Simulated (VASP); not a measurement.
Calculation: MS2 meta-GGA, VASP's PBE PAW potentials (set 64) (plane waves; VASP 6.6.1).

The input files of a VASP run:

POSCAR:
```
Be2C
1
    0.0000000000     2.1548231991     2.1548231991
    2.1548231991     0.0000000000     2.1548231991
    2.1548231991     2.1548231991     0.0000000000
Be C
2 1
Direct
  0.2500000000   0.2500000000   0.2500000000
  0.7500000000   0.7500000000   0.7500000000
  0.0000000000   0.0000000000   0.0000000000
```

### KPOINTS
```
Automatic
0
gamma
  10 10 10
0 0 0
```

### INCAR
```
! general
SYSTEM =Be2C
PREC   =Accurate
ENCUT  =520
LREAL  =.False.
LASPH  =.True.

! electronic loop
EDIFF  =1E-7
NELM   =100
ALGO   =Normal
LMIXTAU=.True.

! smearing
ISMEAR =-5

! functional
METAGGA=MS2

! ions
ISIF   =2

! output
LWAVE  =.False.
LCHARG =.False.
LORBIT =11
NEDOS  =601

! other
LEFG   =.True.
```

### KPOINTS_OPT
```
k-points along high-symmetry lines
10
Line-mode
Reciprocal
  0.000000   0.000000   0.000000 ! GAMMA
  0.500000   0.000000   0.500000 ! X

  0.500000   0.000000   0.500000 ! X
  0.625000   0.250000   0.625000 ! U

  0.375000   0.375000   0.750000 ! K
  0.000000   0.000000   0.000000 ! GAMMA

  0.000000   0.000000   0.000000 ! GAMMA
  0.500000   0.500000   0.500000 ! L

  0.500000   0.500000   0.500000 ! L
  0.500000   0.250000   0.750000 ! W

  0.500000   0.250000   0.750000 ! W
  0.500000   0.000000   0.500000 ! X
```

POTCAR, in this order: Be C (PBE.64 set). Program: vasp_std.

What VASP printed:

**OUTCAR**
```
 ion  position               nearest neighbor table
   1  0.250  0.250  0.250-   3 1.87   3 1.87   3 1.87   3 1.87   2 2.15   2 2.15   2 2.15   2 2.15
                             2 2.15   2 2.15
   2  0.750  0.750  0.750-   3 1.87   3 1.87   3 1.87   3 1.87   1 2.15   1 2.15   1 2.15   1 2.15
                             1 2.15   1 2.15
   3  0.000  0.000  0.000-   2 1.87   2 1.87   2 1.87   1 1.87   2 1.87   1 1.87   1 1.87   1 1.87
  LATTYP: Found a face centered cubic cell.
 ALAT       =     4.3096463982
 Subroutine PRICEL returns:
 Original cell was already a primitive cell.
 Subroutine GETGRP returns: Found 48 space group operations
The static configuration has the point symmetry O_h .
The dynamic configuration has the point symmetry O_h .
 Subroutine INISYM returns: Found 48 space group operations
 Subroutine IBZKPT returns following result:
 Found     47 irreducible k-points:

 Following reciprocal coordinates:
            Coordinates               Weight
  0.000000  0.000000  0.000000      1.000000
  0.100000  0.000000  0.000000      8.000000
  0.200000  0.000000  0.000000      8.000000
  0.300000  0.000000  0.000000      8.000000
  0.400000  0.000000  0.000000      8.000000
  0.500000  0.000000  0.000000      4.000000
...
```

**OSZICAR**
```
       N       E                     dE             d eps       ncg     rms          rms(c)
DAV:   1    -0.783958258865E+01   -0.78396E+01   -0.41285E+03   760   0.909E+02
DAV:   2    -0.294687820472E+02   -0.21629E+02   -0.21297E+02  1248   0.125E+02
DAV:   3    -0.297322769955E+02   -0.26349E+00   -0.26346E+00   816   0.141E+01
DAV:   4    -0.297336771180E+02   -0.14001E-02   -0.14001E-02  1272   0.106E+00
DAV:   5    -0.297336783673E+02   -0.12493E-05   -0.12493E-05   816   0.139E-02    0.552E+00
DAV:   6    -0.208352051030E+02    0.88985E+01   -0.75054E+00   912   0.174E+01    0.180E+00
DAV:   7    -0.216638901510E+02   -0.82869E+00   -0.96717E-01   752   0.860E+00    0.189E+00
DAV:   8    -0.216026302088E+02    0.61260E-01   -0.90545E-01   896   0.725E+00    0.884E-01
DAV:   9    -0.216124238950E+02   -0.97937E-02   -0.21680E-01   752   0.515E+00    0.270E-01
DAV:  10    -0.217208303498E+02   -0.10841E+00   -0.19522E-01   752   0.479E+00    0.258E-01
DAV:  11    -0.217244134135E+02   -0.35831E-02   -0.65985E-03   848   0.930E-01    0.205E-01
DAV:  12    -0.217272935279E+02   -0.28801E-02   -0.13971E-03   768   0.357E-01    0.152E-01
DAV:  13    -0.217294763277E+02   -0.21828E-02   -0.35702E-03   768   0.541E-01    0.343E-02
DAV:  14    -0.217296053189E+02   -0.12899E-03   -0.96816E-05   864   0.117E-01    0.142E-02
DAV:  15    -0.217295780142E+02    0.27305E-04   -0.14811E-05   904   0.299E-02    0.789E-03
DAV:  16    -0.217295942283E+02   -0.16214E-04   -0.12506E-06   848   0.171E-02    0.318E-03
DAV:  17    -0.217295864457E+02    0.77826E-05   -0.12874E-05   768   0.482E-02    0.292E-03
DAV:  18    -0.217295999549E+02   -0.13509E-04   -0.39599E-07  1128   0.770E-03    0.171E-03
DAV:  19    -0.217295985090E+02    0.14459E-05   -0.45373E-08   672   0.264E-03    0.479E-04
DAV:  20    -0.217296036800E+02   -0.51710E-05   -0.46256E-08   440   0.224E-03    0.158E-04
DAV:  21    -0.217296012909E+02    0.23892E-05   -0.11178E-08   424   0.128E-03    0.114E-04
DAV:  22    -0.217296019234E+02   -0.63256E-06   -0.11499E-09   448   0.385E-04    0.556E-05
DAV:  23    -0.217296019045E+02    0.18915E-07   -0.56303E-10   424   0.312E-04
   1 F= -.21729602E+02 E0= -.21729602E+02  d E =0.000000E+00
       N       E                     dE             ncg
       N       E                     dE             ncg
```

File OUTCAR:
```
------------------------ aborting loop because EDIFF is reached ----------------------------------------
  FORCE on cell =-STRESS in cart. coord.  units (eV):
  Direction    XX          YY          ZZ          XY          YZ          ZX
  --------------------------------------------------------------------------------------
  Total       -0.0545263     -0.0545263     -0.0545263      0.0000000      0.0000000      0.0000000
  in kB       -4.3656788     -4.3656788     -4.3656788      0.0000000      0.0000000      0.0000000
  external PRESSURE =      -4.3656788 kB  Pullay stress =       0.0000000 kB
  volume of cell :       20.01
      direct lattice vectors                 reciprocal lattice vectors
     0.000000000  2.154823199  2.154823199    -0.232037598  0.232037598  0.232037598
     2.154823199  0.000000000  2.154823199     0.232037598 -0.232037598  0.232037598
     2.154823199  2.154823199  0.000000000     0.232037598  0.232037598 -0.232037598
 POSITION                                       TOTAL-FORCE (eV/Angst)
 -----------------------------------------------------------------------------------
      1.07741      1.07741      1.07741         0.000000      0.000000      0.000000
      3.23223      3.23223      3.23223        -0.000000     -0.000000     -0.000000
      0.00000      0.00000      0.00000        -0.000000     -0.000000      0.000000
 -----------------------------------------------------------------------------------
    total drift:                               -0.000000     -0.000000      0.000000
  FREE ENERGIE OF THE ION-ELECTRON SYSTEM (eV)
  ---------------------------------------------------
  free  energy   TOTEN  =       -21.7296019045 eV

  energy  without entropy=      -21.7296019045  energy(sigma->0) =      -21.72960190

 total charge

# of ion       s       p       d       tot
------------------------------------------
    1        0.429   0.849   0.000   1.278
    2        0.429   0.849   0.000   1.278
    3        0.816   1.709   0.000   2.525
--------------------------------------------------
tot          1.673   3.407   0.000   5.080

 Electric field gradients after diagonalization (V/A^2)
 (convention: |V_zz| > |V_xx| > |V_yy|)
----------------------------------------------------------------------
 ion       V_xx      V_yy      V_zz     asymmetry (V_yy - V_xx)/ V_zz
----------------------------------------------------------------------
   1      -0.000    -0.000     0.000       0.000
   2      -0.000    -0.000     0.000       0.000
   3      -0.000    -0.000     0.000       0.000
```
(Selected blocks of OUTCAR.)

The compound is Be2C in the antifluorite structure. It was relaxed first.
